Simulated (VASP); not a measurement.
A convergence study with VASP on Bi (a7): one setting is varied, all else stays as given below, so the limit is that of these other settings.

```yaml
crystal:
  lattice:
    - [4.16582, -2.27500, 0.00000]
    - [4.16582, 2.27500, 0.00000]
    - [2.92342, 0.00000, 3.73943]
  atoms:
    - { symbol: Bi, position: [0.23400, 0.23400, 0.23400] }
    - { symbol: Bi, position: [0.76600, 0.76600, 0.76600] }
```

These are PBE GGA, VASP's PBE PAW potentials (set 64) (plane waves; VASP) values and carry that method's errors. The tightest run used: 550 eV cut-off, 15×15×15 Monkhorst-Pack mesh, first-order Methfessel-Paxton smearing of 0.10 eV, potentials Bi_d.

The reference is 15×15×15 mesh, which took about 4 core-minutes. Costs are core time on shared hosts, one run each; read them as rough ratios.

Task: Of the settings 1×1×1 mesh; 2×2×2 mesh; 3×3×3 mesh; 4×4×4 mesh; 5×5×5 mesh; 6×6×6 mesh; 7×7×7 mesh; 8×8×8 mesh; 9×9×9 mesh; 10×10×10 mesh; 11×11×11 mesh; 12×12×12 mesh; 13×13×13 mesh; 14×14×14 mesh; 15×15×15 mesh, which is the lowest that keeps the difference from the reference in E (eV/atom) within 0.01 from there on, and what does it cost?

Result: 8×8×8 mesh; its cost over the reference is about 1/8.
```tsv
setting	difference in E (eV/atom)	cost over the reference
1×1×1 mesh	3.3116	about 1/30
2×2×2 mesh	0.2718	about 1/30
3×3×3 mesh	0.0779	about 1/20
4×4×4 mesh	0.0253	about 1/20
5×5×5 mesh	0.0236	about 1/10
6×6×6 mesh	0.0155	about 1/10
7×7×7 mesh	0.0129	about 1/6
8×8×8 mesh	0.0078	about 1/8
9×9×9 mesh	0.0054	about 1/5
10×10×10 mesh	0.0035	about 1/4
11×11×11 mesh	0.0024	about 1/3
12×12×12 mesh	0.0015	within a factor of 2
13×13×13 mesh	0.0009	within a factor of 2
14×14×14 mesh	0.0004	within a factor of 2
15×15×15 mesh	0.0000	reference
```

Left out are rungs that failed or repeat a setting and relaxations that didn't move; long series are thinned to 24 rows.

The compound is Bi in the a7 structure. The cell was not relaxed at this level, forces remain on its atoms.
